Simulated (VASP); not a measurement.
Method: LDA (Ceperley-Alder, Perdew-Zunger), VASP's LDA PAW potentials (set 64) (plane waves; VASP).

VASP input:

KPOINTS:
```
Automatic mesh
0
Gamma
8 8 8
0 0 0
```

INCAR:
```
ALGO = Normal
EDIFF = 1E-6
EDIFFG = -0.02
ENCUT = 620
IBRION = 2
ISIF = 3
ISMEAR = 0
LASPH = .TRUE.
LCHARG = .FALSE.
LMAXMIX = 4
LREAL = .FALSE.
LWAVE = .FALSE.
NELM = 100
NSW = 40
PREC = Accurate
PSTRESS = 300
SIGMA = 0.05
SYSTEM = ZrO2
```

### POSCAR
```
ZrO2
1
    0.0000000000     2.4618780085     2.4618780085
    2.4618780085     0.0000000000     2.4618780085
    2.4618780085     2.4618780085     0.0000000000
Zr O
1 2
Direct
  0.0000000000   0.0000000000   0.0000000000
  0.2500000000   0.2500000000   0.2500000000
  0.7500000000   0.7500000000   0.7500000000
```

POTCAR, in this order: Zr_sv O (LDA.64 set). Program: vasp_std.

Energy and stress use the plane-wave basis of the starting cell.

Estimate the energy per atom (σ→0), volume per atom, band gap (on the k-mesh).

The energy per atom (σ→0) is -1001.2 kJ/mol of atoms. The band gap (on the k-mesh) is 3.55 eV. The volume per atom is 9.68 Å^3/atom.

File OSZICAR:
```
...
DAV:   3    -0.311187219996E+02    0.11899E+00   -0.42143E-01  1480   0.626E+00    0.586E-01
DAV:   4    -0.311229858065E+02   -0.42638E-02   -0.39202E-02  1392   0.151E+00    0.674E-01
DAV:   5    -0.311272337858E+02   -0.42480E-02   -0.34290E-03  1464   0.390E-01    0.371E-01
DAV:   6    -0.311306969737E+02   -0.34632E-02   -0.59276E-03  1464   0.496E-01    0.355E-02
DAV:   7    -0.311306813462E+02    0.15627E-04   -0.12936E-04  1032   0.961E-02    0.294E-02
DAV:   8    -0.311306950414E+02   -0.13695E-04   -0.16482E-05  1240   0.446E-02    0.427E-03
DAV:   9    -0.311306951039E+02   -0.62505E-07   -0.89202E-07   616   0.851E-03
   3 F= -.25691387E+02 E0= -.25691387E+02  d E =-.264843E-01
```

The compound is ZrO2 in the fluorite structure, the high-temperature cubic form, which is unstable at 0 K; the monoclinic form is the stable one at ambient pressure, but not at the pressure used here. This run relaxes it under an external pressure of 30 GPa. The F and E0 on the log's last line include the pressure–volume term; the energy per atom given above doesn't. Symmetry was kept, so distortions that lower it aren't found.
